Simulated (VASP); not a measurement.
# LaP (Pm-3m) in VASP: single point with PBEsol

Aim: the single point of LaP with PBEsol.

Everything below comes from runs of VASP 6.6.1. Logs are shortened: lines on timing, memory, paths and dates and some standing lists are left out, and cuts for length are marked.

### Step 1. The cell of the first run

Symmetry: Pm-3m, No. 221, cubic system. Conventional cell: a = 3.314 Å, b = 3.314 Å, c = 3.314 Å, α = 90.00°, β = 90.00°, γ = 90.00°. La (site symmetry m-3m) has 8 P at 2.87 Å and 6 La at 3.31 Å within 3.8 Å. Within 3.8 Å of P (site symmetry m-3m) lie 8 La at 2.87 Å and 6 P at 3.31 Å.

### Step 2. Single point, PBEsol

Input file INCAR:

```
SYSTEM = LaP
  PREC = Accurate
  ENCUT = 500
  EDIFF = 1E-6
  ISMEAR = 0
  SIGMA = 0.05
  LREAL = .FALSE.
  LASPH = .TRUE.
  NELM = 200
  ALGO = Normal
  ISIF = 2
  LWAVE = .FALSE.
  LCHARG = .FALSE.
  GGA = PS
  NBANDS = 15
  GGA_COMPAT = .FALSE.
  LMAXMIX = 6
```

Input file KPOINTS:

```
Automatic mesh
0
G
  12 12 12
  0 0 0
```

Input file POSCAR:

```
LaP
1.0
    3.3141060681      0.0000000000      0.0000000000
    0.0000000000      3.3141060681      0.0000000000
    0.0000000000      0.0000000000      3.3141060681
La P
1 1
Direct
    0.0000000000      0.0000000000      0.0000000000
    0.5000000000      0.5000000000      0.5000000000
```

Potentials or basis: VASP PAW PBE potentials, release 64 (La, P).

Command:

```sh
$ cat potpaw_PBE.64/La/POTCAR potpaw_PBE.64/P/POTCAR > POTCAR
$ mpirun -np 1 vasp_std > vasp.out
```

OUTCAR:

```text
SYSTEM = LaP
   PREC = Accurate
   ENCUT = 500
   EDIFF = 1E-6
   ISMEAR = 0
   LREAL = .FALSE.
   LASPH = .TRUE.
   NELM = 200
   ISIF = 2
   GGA = PS

 ion  position               nearest neighbor table
   1  0.000  0.000  0.000-   2 2.87   2 2.87   2 2.87   2 2.87   2 2.87   2 2.87   2 2.87   2 2.87

   2  0.500  0.500  0.500-   1 2.87   1 2.87   1 2.87   1 2.87   1 2.87   1 2.87   1 2.87   1 2.87

  LATTYP: Found a simple cubic cell.
 ALAT       =     3.3141060681

  Lattice vectors:

 A1 = (   3.3141060681,   0.0000000000,   0.0000000000)
 A2 = (   0.0000000000,   3.3141060681,   0.0000000000)
 A3 = (   0.0000000000,   0.0000000000,   3.3141060681)

Analysis of symmetry for initial positions (statically):
=====================================================================
 Subroutine PRICEL returns:
 Original cell was already a primitive cell.

 Routine SETGRP: Setting up the symmetry group for a
 simple cubic supercell.

 Subroutine GETGRP returns: Found 48 space group operations
 (whereof 48 operations were pure point group operations)
 out of a pool of 48 trial point group operations.

The static configuration has the point symmetry O_h .

Analysis of symmetry for dynamics (positions and initial velocities):
=====================================================================
 Subroutine PRICEL returns:
 Original cell was already a primitive cell.

 Routine SETGRP: Setting up the symmetry group for a
 simple cubic supercell.

 Subroutine GETGRP returns: Found 48 space group operations
 (whereof 48 operations were pure point group operations)
 out of a pool of 48 trial point group operations.

The dynamic configuration has the point symmetry O_h .

 Subroutine INISYM returns: Found 48 space group operations
 (whereof 48 operations are pure point group operations),
 and found     1 'primitive' translations

----------------------------------------------------------------------------------------

                                     Primitive cell

  volume of cell :      36.3998

  direct lattice vectors                    reciprocal lattice vectors
     3.314106068  0.000000000  0.000000000     0.301740493  0.000000000  0.000000000
     0.000000000  3.314106068  0.000000000     0.000000000  0.301740493  0.000000000
     0.000000000  0.000000000  3.314106068     0.000000000  0.000000000  0.301740493

  length of vectors
     3.314106068  3.314106068  3.314106068     0.301740493  0.301740493  0.301740493

  position of ions in fractional coordinates (direct lattice)
     0.000000000  0.000000000  0.000000000
     0.500000000  0.500000000  0.500000000

  ion indices of the primitive-cell ions
   primitive index   ion index
                 1           1
                 2           2

----------------------------------------------------------------------------------------

 KPOINTS: Automatic mesh

Automatic generation of k-mesh.
 Grid dimensions read from file:
 generate k-points for:   12   12   12

 Generating k-lattice:

  Cartesian coordinates                     Fractional coordinates (reciprocal lattice)
     0.025145041  0.000000000  0.000000000     0.083333333  0.000000000  0.000000000
     0.000000000  0.025145041  0.000000000     0.000000000  0.083333333  0.000000000
     0.000000000  0.000000000  0.025145041     0.000000000  0.000000000  0.083333333

  Length of vectors
     0.025145041  0.025145041  0.025145041

  Shift w.r.t. Gamma in fractional coordinates (k-lattice)
     0.000000000  0.000000000  0.000000000

 Subroutine IBZKPT returns following result:
 ===========================================

 Found     84 irreducible k-points:

 Following reciprocal coordinates:
            Coordinates               Weight
  0.000000  0.000000  0.000000      1.000000
  0.083333  0.000000  0.000000      6.000000
  0.166667  0.000000  0.000000      6.000000
  0.250000  0.000000  0.000000      6.000000
  0.333333  0.000000  0.000000      6.000000
  0.416667  0.000000  0.000000      6.000000
[... 16 lines left out ...]
  0.333333  0.333333  0.000000     12.000000
  0.416667  0.333333  0.000000     24.000000
 [... further k-points ...]
   k-points           NKPTS =     84   k-points in BZ     NKDIM =     84   number of bands    NBANDS=     15
   number of dos      NEDOS =    301   number of ions     NIONS =      2
   total plane-waves  NPLWV =  13824
   dimension x,y,z NGX =    24 NGY =   24 NGZ =   24
   dimension x,y,z NGXF=    48 NGYF=   48 NGZF=   48
   ions per type =               1   1
   NGX,Y,Z   is equivalent  to a cutoff of  12.04, 12.04, 12.04 a.u.
   NGXF,Y,Z  is equivalent  to a cutoff of  24.08, 24.08, 24.08 a.u.
 SYSTEM =  LaP
   PREC   = accura    normal or accurate (medium, high low for compatibility)
   ISTART =      0    job   : 0-new  1-cont  2-samecut
   ICHARG =      2    charge: 1-file 2-atom 10-const
   ISPIN  =      1    spin polarized calculation?
   LNONCOLLINEAR =      F non collinear calculations
   LSORBIT =      F    spin-orbit coupling
   LASPH  =      T    aspherical Exc in radial PAW
   ENCUT  =  500.0 eV  36.75 Ry    6.06 a.u.   6.04  6.04  6.04*2*pi/ulx,y,z
   NELM   =    200;   NELMIN=  2; NELMDL= -5     # of ELM steps
   EDIFF  = 0.1E-05   stopping-criterion for ELM
   LREAL  =      F    real-space projection
   EDIFFG = 0.1E-04   stopping-criterion for IOM
   NSW    =      0    number of steps for IOM
   IBRION =     -1    ionic relax: 0-MD 1-quasi-New 2-CG
   NFREE  =      0    steps in history (QN), initial steepest desc. (CG)
   ISIF   =      2    stress and relaxation
   ISYM   =      2    0-nonsym 1-usesym 2-fastsym
   POTIM  = 0.5000    time-step for ionic-motion
   TEBEG  =    0.0;   TEEND  =   0.0 temperature during run
   PSTRESS=    0.0 pullay stress
   NELECT =      16.0000    total number of electrons
   NUPDOWN=      -1.0000    fix difference up-down
   EMIN   =  10.00;   EMAX   =-10.00  energy-range for DOS
   EFERMI =   0.00;   METHOD = LEGACY
   ISMEAR =     0;   SIGMA  =   0.05  broadening in eV -4-tet -1-fermi 0-gaus
   EFERMI_NEDOS =   21; number of points for ismear=-14 and -15
   IALGO  =     38    algorithm
   IMIX   =      4    mixing-type and parameters
     AMIX     =   0.40;   BMIX     =  1.00
     AMIX_MAG =   1.60;   BMIX_MAG =  1.00
  volume/ion in A,a.u.               =      18.20       122.82
  Fermi-wavevector in a.u.,A,eV,Ry     =   1.244749  2.352234 21.080865  1.549400
  Thomas-Fermi vector in A             =   2.379002
   LORBIT       =      0    0 simple, 1 ext, 2 COOP (PROOUT), +10 PAW based schemes
   GGA     = PS    functional components
   LHFCALC =     F    Hartree Fock is set to
   AEXX    =    0.0000 exact exchange contribution
   IVDW    =     0    specifies the selected vdW correction
   LEPSILON=     F    determine dielectric tensor
   LRPA    =     F    only Hartree local field effects (RPA)
 non-spin polarized calculation
 Gauss-broadening in eV      SIGMA  =   0.05
  energy-cutoff  :      500.00
  volume of cell :       36.40
 maximum number of plane-waves:       952
   NGX = 13   NGY = 13   NGZ = 13

 number of electron      16.0000004 magnetization

 Free energy of the ion-electron system (eV)
  ---------------------------------------------------
  ext. energy  EPLUGINS =         0.00000000
  ---------------------------------------------------
  free energy    TOTEN  =       -12.80729531 eV

  energy without entropy =      -12.80556768  energy(sigma->0) =      -12.80643150

 E-fermi :  11.7254     XC(G=0): -11.7975

 val. band max:       11.7216581732   @ k =   0.1667   0.1667   0.0000
 cond. band min:      11.7311550345   @ k =   0.5000   0.0000   0.0000
 fundamental gap:      0.0094968613
 Fermi energy:        11.7254043296

 k-point     1 :       0.0000    0.0000    0.0000
  band No.  band energies     occupation
      1     -20.2133      2.00000
      2      -3.1232      2.00000
      3      -3.1232      2.00000
      4      -3.1232      2.00000
      5       0.9319      2.00000
      6      10.1073      2.00000
      7      10.1073      2.00000
      8      12.4334      0.00000
      9      12.4334      0.00000
     10      12.4334      0.00000
     11      15.0524      0.00000
     12      15.0524      0.00000
     13      15.0524      0.00000
     14      15.6397      0.00000
     15      16.6165      0.00000

 k-point     2 :       0.0833    0.0000    0.0000
  band No.  band energies     occupation
      1     -20.1938      2.00000
      2      -3.3959      2.00000
      3      -3.1024      2.00000
      4      -3.1024      2.00000
      5       1.1669      2.00000
      6      10.1755      2.00000
      7      10.1901      2.00000
      8      12.3009      0.00000
      9      12.3011      0.00000
     10      12.3011      0.00000
     11      14.9969      0.00000
     12      15.0362      0.00000
     13      15.0362      0.00000
     14      15.6062      0.00000
     15      16.3780      0.00000

 k-point     3 :       0.1667    0.0000    0.0000
  band No.  band energies     occupation
      1     -20.1399      2.00000
      2      -4.0275      2.00000
      3      -3.0448      2.00000
      4      -3.0448      2.00000
      5       1.7194      2.00000
      6      10.0065      2.00000
      7      10.3763      2.00000
      8      11.9363      0.00000
      9      11.9363      0.00000
     10      12.4449      0.00000
     11      14.8248      0.00000
     12      15.0068      0.00000
     13      15.0068      0.00000
     14      15.5240      0.00000
     15      16.0898      0.00000
[... 343 lines left out ...]
 k-point    23 :       0.3333    0.3333    0.0000
  band No.  band energies     occupation
      1     -19.7750      2.00000
      2      -4.9273      2.00000
      3      -4.6436      2.00000
      4      -2.6719      2.00000
      5       2.6272      2.00000
      6       8.6056      2.00000
      7      10.4425      2.00000
      8      11.4309      2.00000
      9      12.9562      0.00000
     10      14.5064      0.00000
     11      14.5070      0.00000
     12      14.6656      0.00000
     13      15.1001      0.00000
     14      15.4714      0.00000
     15      15.5497      0.00000

 k-point    24 :       0.4167    0.3333    0.0000
  band No.  band energies     occupation
      1     -19.7208      2.00000
      2      -5.1723      2.00000
      3      -4.6171      2.00000
      4      -2.6185      2.00000
      5       2.3659      2.00000
      6       8.9615      2.00000
      7      10.2506      2.00000
      8      11.5061      2.00000
      9      12.8151      0.00000
     10      14.4928      0.00000
     11      14.6832      0.00000
     12      14.9224      0.00000
     13      14.9579      0.00000
     14      15.4431      0.00000
     15      15.6523      0.00000

 [... further k-points ...]

------------------------ aborting loop because EDIFF is reached ----------------------------------------

  FORCE on cell =-STRESS in cart. coord.  units (eV):
  Direction    XX          YY          ZZ          XY          YZ          ZX
  --------------------------------------------------------------------------------------
  -------------------------------------------------------------------------------------
  Total        6.8170494      6.8170494      6.8170494      0.0000000     -0.0000000      0.0000000
  in kB      300.0597961    300.0597961    300.0597961      0.0000000     -0.0000000      0.0000000
  external PRESSURE =     300.0597961 kB  Pullay stress =       0.0000000 kB

 VOLUME and BASIS-vectors are now :
 -----------------------------------------------------------------------------
  energy-cutoff  :      500.00
  volume of cell :       36.40
      direct lattice vectors                 reciprocal lattice vectors
     3.314106068  0.000000000  0.000000000     0.301740493  0.000000000  0.000000000
     0.000000000  3.314106068  0.000000000     0.000000000  0.301740493  0.000000000
     0.000000000  0.000000000  3.314106068     0.000000000  0.000000000  0.301740493

 POSITION                                       TOTAL-FORCE (eV/Angst)
 -----------------------------------------------------------------------------------
      0.00000      0.00000      0.00000         0.000000      0.000000      0.000000
      1.65705      1.65705      1.65705         0.000000      0.000000      0.000000
 -----------------------------------------------------------------------------------
    total drift:                               -0.000000      0.000000     -0.000000

  FREE ENERGIE OF THE ION-ELECTRON SYSTEM (eV)
  ---------------------------------------------------
  free  energy   TOTEN  =       -12.8072953100 eV

  energy  without entropy=      -12.8055676808  energy(sigma->0) =      -12.80643150
```

Run time: 28 s. Hardware: 1 thread of Intel Xeon 8481C, shared host; peak memory 0.18 GiB.

Results:

| Item | Value |
| --- | --- |
| Free energy | -12.8073 eV |
| Pressure | 30.0 GPa |
| Band gap on the k mesh | zero (bands 8 and 9 overlap by 1.33 eV) |

Caveat: the cell stands under pressure; the PAW data sets were made with another functional, which shifts forces and pressure a little; spin-orbit coupling is left out, which moves the levels of the heavy elements.
